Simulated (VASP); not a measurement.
Here is the system:

```
CELL_PARAMETERS angstrom
      0.00000     3.37143     3.37143
      3.37143     0.00000     3.37143
      3.37143     3.37143     0.00000
ATOMIC_POSITIONS crystal
  Mg 0.25000 0.25000 0.25000
  Mg 0.75000 0.75000 0.75000
  Sn 0.00000 0.00000 0.00000
```

The numbers are results of PBEsol GGA, VASP's PBE PAW potentials (set 64) (plane waves; VASP 6.6.1), not measurements. Settings: 480 eV cut-off, 8×8×8 Γ-centred mesh, first-order Methfessel-Paxton smearing of 0.10 eV, potentials Mg Sn_d.

Stress in GPa, positive for a compressed cell; the cube axes lie along x, y and z, and the ions stay on their sites.

```
strain                                      σxx    σyy    σzz
----------------------------------------  -----  -----  -----
none                                      -0.06  -0.06  -0.06
εxx = +1.5 %, εyy = +1.5 %                -1.52  -1.52  -0.81
εxx = +1.0 %, εyy = +1.0 %, εzz = +1.0 %  -1.29  -1.29  -1.29
εyy = +2.0 %, εzz = +2.0 %                -1.05  -1.95  -1.95
εzz = -1.5 %                               0.37   0.37   1.15
```

**Question.** Fit C11 and C12 to these rows, and predict the stress for εyy = -3.0 %, εzz = -3.0 %.

**Answer.** Least squares on Δσ_i = −C11 ε_i − C12 (ε_j + ε_k) over all components shown gives C11 = 72 GPa and C12 = 25 GPa, and so σxx, σyy, σzz = 1.43, 2.86, 2.86 GPa. The run gave 1.85, 3.56, 3.56 GPa; the difference holds the non-linear terms and numerical noise.

Left out are shears, moved atoms, failed runs and, from the fit, strains over 2.5 %.

The compound is Mg2Sn in the antifluorite structure.
